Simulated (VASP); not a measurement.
# Sr4Zr3TiO12 in VASP: a series of runs, part 2 of 2

VASP 6.6.1. The steps go on from the part before.

**3. Single point, r2SCAN**

The input, POSCAR:

```
Sr4Zr3TiO12
1.0
    8.0796030000      0.0000000000      0.0000000000
    0.0000000000      8.0796030000      0.0000000000
    0.0000000000      0.0000000000      8.0796030000
Sr Zr Ti O
8 6 2 24
Direct
    0.0095790000      0.9881240000      0.0003270000
    0.9797550000      0.0075610000      0.5008470000
    0.9984600000      0.4831020000      0.9994960000
    0.9813100000      0.5147040000      0.4988390000
    0.5193920000      0.9851550000      0.0015680000
    0.5022630000      0.0167250000      0.5008990000
    0.5209480000      0.4922130000      0.9995690000
    0.4911570000      0.5116850000      0.5001210000
    0.2503600000      0.2499010000      0.2502250000
    0.2503580000      0.2499160000      0.7502150000
    0.2503380000      0.7499050000      0.2502270000
    0.2503790000      0.7499110000      0.7502200000
    0.7503680000      0.2498980000      0.2502080000
    0.7503600000      0.7499140000      0.7502110000
    0.7503640000      0.2499110000      0.7502040000
    0.7503270000      0.7498830000      0.2501900000
    0.2751120000      0.3073060000      0.0000000000
    0.2256000000      0.1924830000      0.5004070000
    0.2037930000      0.7102870000      0.0004350000
    0.2970030000      0.7895010000      0.5000230000
    0.7149050000      0.2360220000      0.9927660000
    0.7858060000      0.2637820000      0.5076670000
    0.7801020000      0.7730340000      0.0077010000
    0.7206740000      0.7267610000      0.4927720000
    0.9993920000      0.2185110000      0.2123810000
    0.9915800000      0.2223230000      0.7834190000
    0.9913000000      0.7797940000      0.2848230000
    0.9992460000      0.7825050000      0.7110630000
    0.5013590000      0.2813480000      0.2879980000
    0.5091250000      0.2775060000      0.7170090000
    0.5095180000      0.7200290000      0.2156570000
    0.5015090000      0.7173200000      0.7894450000
    0.2806860000      0.9995480000      0.1992910000
    0.2804990000      0.0001170000      0.8017850000
    0.2201190000      0.5002770000      0.3011690000
    0.2202310000      0.4997010000      0.6986430000
    0.7207430000      0.9927210000      0.2701990000
    0.7213860000      0.0073290000      0.7305380000
    0.7800530000      0.5071000000      0.2302600000
    0.7793120000      0.4924860000      0.7699140000
```

The input, INCAR.step1:

```
PREC     = Accurate       # precision mode
ENCUT    = 520            # plane-wave cutoff, eV
ISMEAR   = -1             # smearing method
SIGMA    = 0.05           # smearing width, eV
LREAL    = Auto         
LASPH    = True           # aspherical terms in the spheres
NELM     = 100            # most SCF steps
NBANDS   = 186            # bands
ISYM     = 0            
GGA      = PE             # functional
ALGO     = Normal         # electronic algorithm
EDIFF    = 1E-4           # SCF threshold, eV
LWAVE    = True           # write WAVECAR
LCHARG   = False          # write CHGCAR
```

The input, INCAR.step2:

```
PREC     = Accurate       # precision mode
ENCUT    = 520            # plane-wave cutoff, eV
EDIFF    = 1E-7           # SCF threshold, eV
ISMEAR   = -1             # smearing method
SIGMA    = 0.05           # smearing width, eV
LREAL    = Auto         
LASPH    = True           # aspherical terms in the spheres
NELM     = 100            # most SCF steps
ALGO     = Normal         # electronic algorithm
ISIF     = 2              # what is computed and relaxed
LWAVE    = False          # write WAVECAR
LCHARG   = True           # write CHGCAR
METAGGA  = R2SCAN         # meta-GGA
LMIXTAU  = True         
LELF     = True           # ELF
LVHAR    = True         
NBANDS   = 186            # bands
ISYM     = 0            
ISTART   = 1
```

The input, KPOINTS:

```
Automatic mesh
0
Gamma
  1 1 1
  0.25 0.25 0.25
```

Potentials or basis: VASP PAW PBE potentials, release 64 (Sr_sv, Zr_sv, Ti_sv, O).

On the command line:

```
cat potpaw_PBE.64/Sr_sv/POTCAR potpaw_PBE.64/Zr_sv/POTCAR potpaw_PBE.64/Ti_sv/POTCAR potpaw_PBE.64/O/POTCAR > POTCAR
cp INCAR.step1 INCAR
mpirun -np 1 vasp_std > vasp.out
cp INCAR.step2 INCAR
mpirun -np 1 vasp_std > vasp.out
```

OUTCAR:

```text
PREC = Accurate
   ENCUT = 520
   EDIFF = 1E-7
   ISMEAR = -1
   LREAL = Auto
   LASPH = True
   NELM = 100
   ISIF = 2
   METAGGA = R2SCAN
   ISYM = 0
   ISTART = 1

 ion  position               nearest neighbor table
   1  0.010  0.988  0.000-  25 2.53  23 2.54  26 2.58  34 2.72  33 2.72  19 2.74  27 2.85  28 2.87
                            21 3.11  38 3.19  37 3.19  17 3.35  11 3.40  12 3.40  16 3.49  14 3.49
[... 968 lines left out ...]
  Total       12.2256175     10.1759891      8.4715545     -0.8858554     -0.3504066     -0.2832669
  in kB       37.1373851     30.9112916     25.7337824     -2.6909360     -1.0644194     -0.8604711
  external PRESSURE =      31.2608197 kB  Pullay stress =       0.0000000 kB

 VOLUME and BASIS-vectors are now :
 -----------------------------------------------------------------------------
  energy-cutoff  :      520.00
  volume of cell :      527.44
      direct lattice vectors                 reciprocal lattice vectors
     8.079603000  0.000000000  0.000000000     0.123768457  0.000000000  0.000000000
     0.000000000  8.079603000  0.000000000     0.000000000  0.123768457  0.000000000
     0.000000000  0.000000000  8.079603000     0.000000000  0.000000000  0.123768457

 POSITION                                       TOTAL-FORCE (eV/Angst)
 -----------------------------------------------------------------------------------
      0.07739      7.98365      0.00264        -0.045612     -0.005042      0.007611
      7.91603      0.06109      4.04664         0.009035      0.002604     -0.032360
      8.06716      3.90327      8.07553        -0.005129      0.013745     -0.019019
      7.92860      4.15860      4.03042        -0.018281     -0.034345      0.025083
      4.19648      7.95966      0.01267         0.017603      0.034925     -0.026280
      4.05809      0.13513      4.04707         0.002747     -0.013202      0.017417
[... 32 lines left out ...]
      6.30252      4.09717      1.86041        -0.007966      0.017680      0.007474
      6.29653      3.97909      6.22060        -0.048409     -0.006827     -0.021822
 -----------------------------------------------------------------------------------
    total drift:                                0.055278     -0.019422      0.033363

  FREE ENERGIE OF THE ION-ELECTRON SYSTEM (eV)
  ---------------------------------------------------
  free  energy   TOTEN  =      -569.2876948055 eV

  energy  without entropy=     -569.2876948055  energy(sigma->0) =     -569.28769481
```

OSZICAR.step1:

```text
N       E                     dE             d eps       ncg     rms          rms(c)
DAV:   1     0.335684455227E+04    0.33568E+04   -0.17208E+05  1488   0.177E+03
DAV:   2     0.379575638429E+01   -0.33530E+04   -0.32424E+04  1796   0.485E+02
DAV:   3    -0.366412196425E+03   -0.37021E+03   -0.36775E+03  1824   0.164E+02
DAV:   4    -0.393403251090E+03   -0.26991E+02   -0.26966E+02  2336   0.401E+01
DAV:   5    -0.395223547921E+03   -0.18203E+01   -0.18198E+01  2448   0.799E+00    0.879E+01
DAV:   6    -0.327696075066E+03    0.67527E+02   -0.40276E+02  2168   0.554E+01    0.559E+01
DAV:   7    -0.329248735966E+03   -0.15527E+01   -0.50237E+01  2024   0.183E+01    0.312E+01
DAV:   8    -0.329710177773E+03   -0.46144E+00   -0.12933E+01  2256   0.122E+01    0.833E+00
DAV:   9    -0.328860805050E+03    0.84937E+00   -0.41439E+00  2232   0.821E+00    0.194E+00
DAV:  10    -0.328892964156E+03   -0.32159E-01   -0.56055E-01  1992   0.177E+00    0.121E+00
DAV:  11    -0.328897206109E+03   -0.42420E-02   -0.74880E-02  2008   0.924E-01    0.509E-01
DAV:  12    -0.328899992853E+03   -0.27867E-02   -0.11412E-02  1800   0.313E-01    0.190E-01
DAV:  13    -0.328900025677E+03   -0.32824E-04   -0.27108E-03  1912   0.153E-01    0.111E-01
DAV:  14    -0.328900139681E+03   -0.11400E-03   -0.43677E-04  1448   0.662E-02    0.551E-02
DAV:  15    -0.328900163355E+03   -0.23674E-04   -0.19503E-04  1072   0.479E-02
   1 F= -.32890016E+03 E0= -.32890016E+03  d E =-.353550E-11
```

Run time: 32 min. Hardware: 1 thread of Intel Xeon Platinum 8375C at 2.90GHz (Ice Lake), shared host; peak memory 0.72 GiB.

What came out:

```
Free energy            : -569.2877 eV
Pressure               : 3.1 GPa
Largest force          : 0.065 eV/Å
Band gap on the k mesh : 3.70 eV
```

Forces in eV/Å, atoms in the order of the input:
```
Sr  -0.046 -0.005  0.008
Sr   0.009  0.003 -0.032
Sr  -0.005  0.014 -0.019
Sr  -0.018 -0.034  0.025
Sr   0.018  0.035 -0.026
Sr   0.003 -0.013  0.017
Sr  -0.012 -0.001  0.031
Sr   0.043  0.007 -0.010
Zr   0.002  0.001  0.000
Zr   0.001 -0.001  0.000
Zr   0.002  0.000  0.001
Zr   0.001  0.000  0.001
Zr   0.002  0.000  0.001
Zr   0.002  0.000  0.001
Ti   0.023 -0.007  0.011
Ti   0.024 -0.007  0.012
O   -0.017 -0.042 -0.012
O    0.011  0.045  0.014
O    0.054  0.018  0.006
O   -0.059 -0.016 -0.009
O    0.042 -0.003  0.004
O   -0.045  0.003 -0.008
O   -0.015 -0.049 -0.002
O    0.013  0.050 -0.001
O   -0.004  0.048  0.044
O   -0.005 -0.007 -0.019
O   -0.001 -0.036 -0.020
O    0.009 -0.012  0.038
O    0.002 -0.049 -0.042
O    0.002  0.008  0.018
O   -0.006  0.036  0.019
O   -0.014  0.014 -0.038
O    0.001  0.004  0.035
O   -0.039  0.008 -0.038
O   -0.006 -0.004 -0.034
O    0.034 -0.007  0.034
O    0.004 -0.017 -0.012
O    0.047  0.008  0.018
O   -0.008  0.018  0.007
O   -0.048 -0.007 -0.022
```

Caveat: the cell stands under pressure; the PAW data sets were made with another functional, which shifts forces and pressure a little; a shifted mesh leaves out Γ, where band edges can lie. A k mesh can miss the band edges.
